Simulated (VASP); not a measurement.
# SbRh (rocksalt type) (Fm-3m) in VASP: notebook, part 2 of 2

VASP 6.6.1. Earlier steps stand in the parts before.

### Step 3. Single point, PBE (13.55 Å³/atom)

This run uses another cell than the first one, of 13.55 Å³/atom.

File INCAR:

```
SYSTEM = SbRh
ALGO     = Normal         ! electronic algorithm
EDIFF    = 1E-6           ! SCF threshold, eV
ENCUT    = 500            ! plane-wave cutoff, eV
GGA      = PE             ! functional
GGA_COMPAT= .FALSE.      
ISIF     = 2              ! what is computed and relaxed
ISMEAR   = -1             ! smearing method
LASPH    = .TRUE.         ! aspherical terms in the spheres
LCHARG   = .TRUE.         ! write CHGCAR
LELF     = .TRUE.         ! ELF
LREAL    = .FALSE.        ! projectors in reciprocal space
LVHAR    = .TRUE.       
LWAVE    = .FALSE.        ! write WAVECAR
NBANDS   = 17             ! bands
NELM     = 120            ! most SCF steps
PREC     = Accurate       ! precision mode
SIGMA    = 0.05           ! smearing width, eV
```

File KPOINTS:

```
k-points
0
G
  14 14 14
  0 0 0
```

File POSCAR:

```
SbRh
1.0
    0.0000000000      2.3842725194      2.3842725194
    2.3842725194      0.0000000000      2.3842725194
    2.3842725194      2.3842725194      0.0000000000
Rh Sb
1 1
Direct
    0.0000000000      0.0000000000      0.0000000000
    0.5000000000      0.5000000000      0.5000000000
```

Potentials or basis: VASP PAW PBE potentials, release 64 (Rh_pv, Sb).

On the command line:

```
$ cat potpaw_PBE.64/Rh_pv/POTCAR potpaw_PBE.64/Sb/POTCAR > POTCAR
$ mpirun -np 1 vasp_std > vasp.out
```

OUTCAR:

```text
SYSTEM = SbRh
   EDIFF = 1E-6
   ENCUT = 500
   GGA = PE
   ISIF = 2
   ISMEAR = -1
   LASPH = .TRUE.
   LREAL = .FALSE.
   NELM = 120
   PREC = Accurate

 ion  position               nearest neighbor table
   1  0.000  0.000  0.000-   2 2.38   2 2.38   2 2.38   2 2.38   2 2.38   2 2.38
   2  0.500  0.500  0.500-   1 2.38   1 2.38   1 2.38   1 2.38   1 2.38   1 2.38

  LATTYP: Found a face centered cubic cell.
 ALAT       =     4.7685450388

  Lattice vectors:

 A1 = (   0.0000000000,   2.3842725194,   2.3842725194)
 A2 = (   2.3842725194,   0.0000000000,   2.3842725194)
 A3 = (   2.3842725194,   2.3842725194,   0.0000000000)

Analysis of symmetry for initial positions (statically):
=====================================================================
 Subroutine PRICEL returns:
 Original cell was already a primitive cell.

 Routine SETGRP: Setting up the symmetry group for a
 face centered cubic supercell.

 Subroutine GETGRP returns: Found 48 space group operations
 (whereof 48 operations were pure point group operations)
 out of a pool of 48 trial point group operations.

The static configuration has the point symmetry O_h .

Analysis of symmetry for dynamics (positions and initial velocities):
=====================================================================
 Subroutine PRICEL returns:
 Original cell was already a primitive cell.

 Routine SETGRP: Setting up the symmetry group for a
 face centered cubic supercell.

 Subroutine GETGRP returns: Found 48 space group operations
 (whereof 48 operations were pure point group operations)
 out of a pool of 48 trial point group operations.

The dynamic configuration has the point symmetry O_h .

 Subroutine INISYM returns: Found 48 space group operations
 (whereof 48 operations are pure point group operations),
 and found     1 'primitive' translations

----------------------------------------------------------------------------------------

                                     Primitive cell

  volume of cell :      27.1080

  direct lattice vectors                    reciprocal lattice vectors
     0.000000000  2.384272519  2.384272519    -0.209707572  0.209707572  0.209707572
     2.384272519  0.000000000  2.384272519     0.209707572 -0.209707572  0.209707572
     2.384272519  2.384272519  0.000000000     0.209707572  0.209707572 -0.209707572

  length of vectors
     3.371870533  3.371870533  3.371870533     0.363224169  0.363224169  0.363224169

  position of ions in fractional coordinates (direct lattice)
     0.000000000  0.000000000  0.000000000
     0.500000000  0.500000000  0.500000000

  ion indices of the primitive-cell ions
   primitive index   ion index
                 1           1
                 2           2

----------------------------------------------------------------------------------------

 KPOINTS: k-points

Automatic generation of k-mesh.
 Grid dimensions read from file:
 generate k-points for:   14   14   14

 Generating k-lattice:

  Cartesian coordinates                     Fractional coordinates (reciprocal lattice)
    -0.014979112  0.014979112  0.014979112     0.071428571  0.000000000  0.000000000
     0.014979112 -0.014979112  0.014979112     0.000000000  0.071428571  0.000000000
     0.014979112  0.014979112 -0.014979112     0.000000000  0.000000000  0.071428571

  Length of vectors
     0.025944583  0.025944583  0.025944583

  Shift w.r.t. Gamma in fractional coordinates (k-lattice)
     0.000000000  0.000000000  0.000000000

 Subroutine IBZKPT returns following result:
 ===========================================

 Found    104 irreducible k-points:

 Following reciprocal coordinates:
            Coordinates               Weight
  0.000000  0.000000  0.000000      1.000000
  0.071429  0.000000  0.000000      8.000000
  0.142857  0.000000  0.000000      8.000000
  0.214286  0.000000  0.000000      8.000000
  0.285714  0.000000  0.000000      8.000000
  0.357143  0.000000  0.000000      8.000000
[... 16 lines left out ...]
  0.214286  0.142857  0.000000     24.000000
  0.285714  0.142857  0.000000     24.000000
 [... further k-points ...]
   k-points           NKPTS =    104   k-points in BZ     NKDIM =    104   number of bands    NBANDS=     17
   number of dos      NEDOS =    301   number of ions     NIONS =      2
   total plane-waves  NPLWV =  21952
   dimension x,y,z NGX =    28 NGY =   28 NGZ =   28
   dimension x,y,z NGXF=    56 NGYF=   56 NGZF=   56
   ions per type =               1   1
   NGX,Y,Z   is equivalent  to a cutoff of  13.81, 13.81, 13.81 a.u.
   NGXF,Y,Z  is equivalent  to a cutoff of  27.61, 27.61, 27.61 a.u.
 SYSTEM =  SbRh
   PREC   = accura    normal or accurate (medium, high low for compatibility)
   ISTART =      0    job   : 0-new  1-cont  2-samecut
   ICHARG =      2    charge: 1-file 2-atom 10-const
   ISPIN  =      1    spin polarized calculation?
   LNONCOLLINEAR =      F non collinear calculations
   LSORBIT =      F    spin-orbit coupling
   LASPH  =      T    aspherical Exc in radial PAW
   ENCUT  =  500.0 eV  36.75 Ry    6.06 a.u.   6.15  6.15  6.15*2*pi/ulx,y,z
   NELM   =    120;   NELMIN=  2; NELMDL= -5     # of ELM steps
   EDIFF  = 0.1E-05   stopping-criterion for ELM
   LREAL  =      F    real-space projection
[... 7 lines left out ...]
   TEBEG  =    0.0;   TEEND  =   0.0 temperature during run
   PSTRESS=    0.0 pullay stress
   NELECT =      20.0000    total number of electrons
   NUPDOWN=      -1.0000    fix difference up-down
   EMIN   =  10.00;   EMAX   =-10.00  energy-range for DOS
   EFERMI =   0.00;   METHOD = LEGACY
   ISMEAR =    -1;   SIGMA  =   0.05  broadening in eV -4-tet -1-fermi 0-gaus
   EFERMI_NEDOS =   21; number of points for ismear=-14 and -15
   IALGO  =     38    algorithm
   IMIX   =      4    mixing-type and parameters
     AMIX     =   0.40;   BMIX     =  1.00
     AMIX_MAG =   1.60;   BMIX_MAG =  1.00
  volume/ion in A,a.u.               =      13.55        91.47
  Fermi-wavevector in a.u.,A,eV,Ry     =   1.479286  2.795446 29.773470  2.188288
  Thomas-Fermi vector in A             =   2.593463
   LORBIT       =      0    0 simple, 1 ext, 2 COOP (PROOUT), +10 PAW based schemes
   GGA     = PE    functional components
   LHFCALC =     F    Hartree Fock is set to
   AEXX    =    0.0000 exact exchange contribution
   IVDW    =     0    specifies the selected vdW correction
   LEPSILON=     F    determine dielectric tensor
   LRPA    =     F    only Hartree local field effects (RPA)
 non-spin polarized calculation
  energy-cutoff  :      500.00
  volume of cell :       27.11
 maximum number of plane-waves:       701
 NGX is ok and might be reduce to    28
   NGX = 13   NGY = 13   NGZ = 13

 number of electron      20.0000000 magnetization

 Free energy of the ion-electron system (eV)
  ---------------------------------------------------
  ext. energy  EPLUGINS =         0.00000000
  ---------------------------------------------------
  free energy    TOTEN  =        -8.24042821 eV

  energy without entropy =       -8.23440363  energy(sigma->0) =       -8.23741592

 E-fermi :  16.8701     XC(G=0): -13.6701

 val. band max:       16.8223635756   @ k =  -0.2143   0.2857   0.0714
 cond. band min:      16.8773454588   @ k =   0.5000   0.3571   0.0714
 fundamental gap:      0.0549818832
 Fermi energy:        16.8700504540

 k-point     1 :       0.0000    0.0000    0.0000
  band No.  band energies     occupation
      1     -30.5736      2.00000
      2     -30.5736      2.00000
      3     -30.5736      2.00000
      4       1.1903      2.00000
      5      12.1480      2.00000
      6      12.1480      2.00000
[... 9 lines left out ...]
     16      29.4465      0.00000
     17      29.5313      0.00000

 k-point     2 :       0.0714    0.0000    0.0000
  band No.  band energies     occupation
      1     -30.5783      2.00000
      2     -30.5728      2.00000
      3     -30.5728      2.00000
      4       1.3089      2.00000
      5      12.0119      2.00000
      6      12.1489      2.00000
[... 9 lines left out ...]
     16      29.1446      0.00000
     17      30.1094      0.00000
[... 421 lines left out ...]
 k-point    24 :       0.2857    0.1429    0.0000
  band No.  band energies     occupation
      1     -30.6141      2.00000
      2     -30.5799      2.00000
      3     -30.5700      2.00000
      4       2.8094      2.00000
      5      10.1200      2.00000
      6      11.0342      2.00000
[... 9 lines left out ...]
     16      28.1623      0.00000
     17      30.4185      0.00000

 [... further k-points ...]

------------------------ aborting loop because EDIFF is reached ----------------------------------------

  FORCE on cell =-STRESS in cart. coord.  units (eV):
  Direction    XX          YY          ZZ          XY          YZ          ZX
  --------------------------------------------------------------------------------------
  -------------------------------------------------------------------------------------
  Total       20.8992432     20.8992432     20.8992432      0.0000000      0.0000000     -0.0000000
  in kB     1235.2175866   1235.2175866   1235.2175866      0.0000000      0.0000000     -0.0000000
  external PRESSURE =    1235.2175866 kB  Pullay stress =       0.0000000 kB

 VOLUME and BASIS-vectors are now :
 -----------------------------------------------------------------------------
  energy-cutoff  :      500.00
  volume of cell :       27.11
      direct lattice vectors                 reciprocal lattice vectors
     0.000000000  2.384272519  2.384272519    -0.209707572  0.209707572  0.209707572
     2.384272519  0.000000000  2.384272519     0.209707572 -0.209707572  0.209707572
     2.384272519  2.384272519  0.000000000     0.209707572  0.209707572 -0.209707572

 POSITION                                       TOTAL-FORCE (eV/Angst)
 -----------------------------------------------------------------------------------
      0.00000      0.00000      0.00000         0.000000     -0.000000     -0.000000
      2.38427      2.38427      2.38427        -0.000000      0.000000      0.000000
 -----------------------------------------------------------------------------------
    total drift:                               -0.000000     -0.000000      0.000000

  FREE ENERGIE OF THE ION-ELECTRON SYSTEM (eV)
  ---------------------------------------------------
  free  energy   TOTEN  =        -8.2404282086 eV

  energy  without entropy=       -8.2344036269  energy(sigma->0) =       -8.23741592
```

It used 50 s of CPU time on 1 thread of Intel Xeon 8481C (shared host).

What came out:

- Free energy: -8.2404 eV
- Pressure: 123.5 GPa
- Band gap on the k mesh: zero (bands 10 and 11 overlap by 4.57 eV)

Levels at points of the mesh, in eV from the Fermi level:
```
           k point  band 6  band 7  band 8  band 9  band 10  band 11  band 12  band 13  band 14  band 15
(0.00, 0.00, 0.00)   -4.72   -4.72   -4.09   -4.09     2.58     2.58     2.58     6.27    12.58    12.58
(0.50, 0.00, 0.00)   -6.81   -6.81   -3.38   -3.38    -1.82     4.86     7.04     7.04     7.73     7.73
(0.50, 0.50, 0.00)   -6.26   -3.39   -2.70   -2.70    -1.99    -1.99     0.06     5.67     8.65    13.83
```

Caveat: the cell stands under pressure; spin-orbit coupling is left out, which moves the levels of the heavy elements.

### Step 4. Single point, PBE (8.97 Å³/atom)

This run uses another cell than the first one, of 8.97 Å³/atom.

File INCAR:

```
  ALGO = Normal
  EDIFF = 1E-6
  ENCUT = 500
  GGA = PE
  GGA_COMPAT = False
  ISIF = 2
  ISMEAR = -1
  LASPH = True
  LCHARG = False
  LREAL = False
  LWAVE = False
  NBANDS = 17
  NELM = 120
  PREC = Accurate
  SIGMA = 0.05
```

File KPOINTS:

```
k-points
0
Gamma
  14 14 14
```

File POSCAR:

```
SbRh
1.0
    0.0000000000      2.0777362978      2.0777362978
    2.0777362978      0.0000000000      2.0777362978
    2.0777362978      2.0777362978      0.0000000000
Rh Sb
1 1
Direct
    0.0000000000      0.0000000000      0.0000000000
    0.5000000000      0.5000000000      0.5000000000
```

On the command line:

```
$ cat potpaw_PBE.64/Rh_pv/POTCAR potpaw_PBE.64/Sb/POTCAR > POTCAR
$ mpirun -np 1 vasp_std > vasp.out
```

Wall time 24 s (1 thread of Intel Xeon 8481C, shared host); peak memory 0.16 GiB.

The run converged, but its numbers aren't listed here, since they failed a check.

Caveat: the cell stands under pressure; spin-orbit coupling is left out, which moves the levels of the heavy elements.

### Step 5. Single point, PBE (18.34 Å³/atom)

This run uses another cell than the first one, of 18.34 Å³/atom.

File INCAR:

```
PREC = Accurate
ENCUT = 500
EDIFF = 1E-6
ISMEAR = -1
SIGMA = 0.05
LREAL = False
LASPH = True
NELM = 120
ALGO = Normal
ISIF = 2
LWAVE = False
LCHARG = False
GGA = PE
NBANDS = 17
GGA_COMPAT = False
```

File KPOINTS:

```
Automatic mesh
0
Gamma
  14 14 14
```

File POSCAR:

```
SbRh
1.0
    0.0000000000      2.6370327985      2.6370327985
    2.6370327985      0.0000000000      2.6370327985
    2.6370327985      2.6370327985      0.0000000000
Rh Sb
1 1
Direct
    0.0000000000      0.0000000000      0.0000000000
    0.5000000000      0.5000000000      0.5000000000
```

On the command line:

```
$ cat potpaw_PBE.64/Rh_pv/POTCAR potpaw_PBE.64/Sb/POTCAR > POTCAR
$ mpirun -np 1 vasp_std > vasp.out
```

Wall time 58 s (1 thread of Intel Xeon 8481C, shared host); peak memory 0.2 GiB.

The run converged. Its results:

```yaml
Free_energy: -11.4871 eV
Pressure: 12.4 GPa
Band_gap_on_the_k_mesh: zero (bands 10 and 11 overlap by 3.17 eV)
```

Levels at points of the mesh, in eV from the Fermi level:
```
           k point  band 7  band 8  band 9  band 10  band 11  band 12  band 13  band 14
(0.00, 0.00, 0.00)   -2.71   -2.53   -2.53     1.94     1.94     1.94     7.96     8.10
(0.50, 0.00, 0.00)   -4.39   -1.82   -1.82    -0.99     4.80     5.58     5.58     6.58
(0.50, 0.50, 0.00)   -2.08   -1.43   -1.43    -1.23    -1.23    -0.03     3.43     7.66
```

Caveat: the cell stands under pressure; spin-orbit coupling is left out, which moves the levels of the heavy elements.

### Step 6. Summary

| cell | gap on the mesh (eV) | pressure (GPa) |
| --- | --- | --- |
| a = 3.618 Å, angles 60.0°, 2 atoms | none | 33.0 |
| a = 3.372 Å, angles 60.0°, 2 atoms | none | 123.5 |
| a = 3.729 Å, angles 60.0°, 2 atoms | none | 12.4 |

Alike in all rows: task single point; level PBE; potentials or basis VASP PAW PBE potentials, release 64 (Rh_pv, Sb); no spin polarisation; k mesh 14 × 14 × 14; cutoff (eV) 500; smearing fermi-dirac 0.05 eV.

Caveats: the cell stands under pressure; spin-orbit coupling is left out, which moves the levels of the heavy elements.

Absolute energies hang on the potentials; compare differences alone.

The gap in the log of VASP goes by the Fermi energy; the results here count the filled bands.